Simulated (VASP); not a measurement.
Computed with PBEsol GGA, VASP's PBE PAW potentials (set 64) (plane waves; VASP).

Input for VASP

File POSCAR:
```
MgSe
1
    4.2214700000     0.0000000000     0.0000000000
   -2.1107350000     3.6559000000     0.0000000000
    0.0000000000     0.0000000000     6.8167200000
Mg Se
2 2
Direct
  0.6666670000   0.3333330000   0.4983100000
  0.3333330000   0.6666670000   0.9983100000
  0.6666670000   0.3333330000   0.8766900000
  0.3333330000   0.6666670000   0.3766900000
```

**KPOINTS**
```
Automatic mesh
0
Gamma
5 5 3
0 0 0
```

### INCAR
```
ALGO = Normal
EDIFF = 1E-6
ENCUT = 300
GGA = PS
ISIF = 2
ISMEAR = 0
LASPH = .TRUE.
LCHARG = .FALSE.
LMAXMIX = 4
LREAL = .FALSE.
LWAVE = .FALSE.
NELM = 100
PREC = Accurate
SIGMA = 0.01
SYSTEM = MgSe
```

POTCAR, in this order: Mg Se (PBE.64 set). Program: vasp_std.

The run wrote:

### OUTCAR
```
 ion  position               nearest neighbor table
   1  0.667  0.333  0.498-   4 2.57   4 2.57   4 2.57   3 2.58
   2  0.333  0.667  0.998-   3 2.57   3 2.57   3 2.57   4 2.58
   3  0.667  0.333  0.877-   2 2.57   2 2.57   2 2.57   1 2.58
   4  0.333  0.667  0.377-   1 2.57   1 2.57   1 2.57   2 2.58
  LATTYP: Found a hexagonal cell.
 ALAT       =     4.2214700000
 C/A-ratio  =     1.6147740005
 Subroutine PRICEL returns:
 Original cell was already a primitive cell.
 Subroutine GETGRP returns: Found 12 space group operations
The static configuration has the point symmetry C_3v.
 The point group associated with its full space group is C_6v.
The dynamic configuration has the point symmetry C_3v.
 Subroutine INISYM returns: Found 12 space group operations
 Subroutine IBZKPT returns following result:
 Found     10 irreducible k-points:

 Following reciprocal coordinates:
            Coordinates               Weight
  0.000000  0.000000  0.000000      1.000000
  0.200000 -0.000000  0.000000      6.000000
  0.400000 -0.000000  0.000000      6.000000
  0.200000  0.200000  0.000000      6.000000
  0.400000  0.200000  0.000000      6.000000
  0.000000  0.000000  0.333333      2.000000
  0.200000 -0.000000  0.333333     12.000000
  0.400000 -0.000000  0.333333     12.000000
  0.200000  0.200000  0.333333     12.000000
  0.400000  0.200000  0.333333     12.000000
   k-points           NKPTS =     10   k-points in BZ     NKDIM =     10   number of bands    NBANDS=     12
   number of dos      NEDOS =    301   number of ions     NIONS =      4
   total plane-waves  NPLWV =  23040
   dimension x,y,z NGX =    24 NGY =   24 NGZ =   40
   dimension x,y,z NGXF=    48 NGYF=   48 NGZF=   80
   ions per type =               2   2
   PREC   = accura    normal or accurate (medium, high low for compatibility)
   ISTART =      0    job   : 0-new  1-cont  2-samecut
   ICHARG =      2    charge: 1-file 2-atom 10-const
   ISPIN  =      1    spin polarized calculation?
   LNONCOLLINEAR =      F non collinear calculations
   LSORBIT =      F    spin-orbit coupling
   INIWAV =      1    electr: 0-lowe 1-rand  2-diag
   ENCUT  =  300.0 eV  22.05 Ry    4.70 a.u.   5.96  5.96  9.63*2*pi/ulx,y,z
   NELM   =    100;   NELMIN=  2; NELMDL= -5     # of ELM steps
   EDIFF  = 0.1E-05   stopping-criterion for ELM
   LREAL  =      F    real-space projection
   NLSPLINE    = F    spline interpolate recip. space projectors
   LMAXMIX     =    4 max onsite mixed and CHGCAR
   VOSKOWN=      0    Vosko Wilk Nusair interpolation
   EDIFFG = 0.1E-04   stopping-criterion for IOM
   NSW    =      0    number of steps for IOM
   NBLOCK =      1;   KBLOCK =      1    inner block; outer block
   IBRION =     -1    ionic relax: 0-MD 1-quasi-New 2-CG
   NFREE  =      0    steps in history (QN), initial steepest desc. (CG)
   ISIF   =      2    stress and relaxation
   ISYM   =      2    0-nonsym 1-usesym 2-fastsym
   TEIN   =    0.0    initial temperature
   TEBEG  =    0.0;   TEEND  =   0.0 temperature during run
   SMASS  =  -3.00    Nose mass-parameter (am)
   PSTRESS=    0.0 pullay stress
   NELECT =      16.0000    total number of electrons
   EFERMI =   0.00;   METHOD = LEGACY
   ISMEAR =     0;   SIGMA  =   0.01  broadening in eV -4-tet -1-fermi 0-gaus
   IALGO  =     38    algorithm
   LDIAG  =      T    sub-space diagonalisation (order eigenvalues)
   IMIX   =      4    mixing-type and parameters
     AMIX     =   0.40;   BMIX     =  1.00
     AMIX_MAG =   1.60;   BMIX_MAG =  1.00
     AMIN     =   0.10
   GGA     = PS    functional components
   VOSKOWN =     0    Vosko Wilk Nusair interpolation
   LHFCALC =     F    Hartree Fock is set to
   LHFONE  =     F    Hartree Fock one center treatment
   AEXX    =    0.0000 exact exchange contribution
...
```

### OSZICAR
```
       N       E                     dE             d eps       ncg     rms          rms(c)
DAV:   1     0.481146096664E+02    0.48115E+02   -0.43929E+03   240   0.685E+02
DAV:   2    -0.123036240168E+02   -0.60418E+02   -0.58147E+02   348   0.129E+02
DAV:   3    -0.166944076392E+02   -0.43908E+01   -0.43821E+01   304   0.405E+01
DAV:   4    -0.167409810296E+02   -0.46573E-01   -0.46562E-01   280   0.511E+00
DAV:   5    -0.167415224348E+02   -0.54141E-03   -0.54138E-03   304   0.553E-01    0.415E+00
DAV:   6    -0.161053216961E+02    0.63620E+00   -0.11137E+00   244   0.514E+00    0.256E+00
DAV:   7    -0.160217483658E+02    0.83573E-01   -0.37914E-01   280   0.306E+00    0.127E+00
DAV:   8    -0.160250925527E+02   -0.33442E-02   -0.11587E-02   268   0.754E-01    0.224E-01
DAV:   9    -0.160250694311E+02    0.23122E-04   -0.16175E-04   308   0.939E-02    0.149E-01
DAV:  10    -0.160253802314E+02   -0.31080E-03   -0.80153E-04   248   0.162E-01    0.645E-02
DAV:  11    -0.160253523458E+02    0.27886E-04   -0.75418E-05   304   0.447E-02    0.192E-02
DAV:  12    -0.160253533671E+02   -0.10212E-05   -0.12656E-05   256   0.198E-02    0.697E-03
DAV:  13    -0.160253532855E+02    0.81552E-07   -0.34253E-07   188   0.373E-03
   1 F= -.16025353E+02 E0= -.16025353E+02  d E =-.102102E-30
```

### OUTCAR
```
------------------------ aborting loop because EDIFF is reached ----------------------------------------
  FORCE on cell =-STRESS in cart. coord.  units (eV):
  Direction    XX          YY          ZZ          XY          YZ          ZX
  --------------------------------------------------------------------------------------
  Total       -0.1410697     -0.1410697     -0.2120061      0.0000000      0.0000000      0.0000000
  in kB       -2.1483789     -2.1483786     -3.2286836      0.0000000      0.0000000      0.0000000
  external PRESSURE =      -2.5084803 kB  Pullay stress =       0.0000000 kB
  volume of cell :      105.20
      direct lattice vectors                 reciprocal lattice vectors
     4.221470000  0.000000000  0.000000000     0.236884308  0.136765229  0.000000000
    -2.110735000  3.655900000  0.000000000     0.000000000  0.273530458  0.000000000
     0.000000000  0.000000000  6.816720000     0.000000000  0.000000000  0.146698119
 POSITION                                       TOTAL-FORCE (eV/Angst)
 -----------------------------------------------------------------------------------
      2.11074      1.21863      3.39684         0.000000      0.000000     -0.012328
     -0.00000      2.43727      6.80520         0.000000      0.000000     -0.012328
      2.11074      1.21863      5.97615         0.000000      0.000000      0.012328
     -0.00000      2.43727      2.56779        -0.000000      0.000000      0.012328
 -----------------------------------------------------------------------------------
    total drift:                               -0.000750      0.000432     -0.000379
  FREE ENERGIE OF THE ION-ELECTRON SYSTEM (eV)
  ---------------------------------------------------
  free  energy   TOTEN  =       -16.0253532855 eV

  energy  without entropy=      -16.0253532855  energy(sigma->0) =      -16.02535329
```
(Selected blocks of OUTCAR.)

The structure comes from a computed database's MgSe entry (P6_3mc); how it stands against other phases isn't given here. The cell was not relaxed at this level. The run is one of a series of settings (GGA = PS, POTCAR Mg Se (PBE.64 set) against the base run), some of them coarse on purpose.
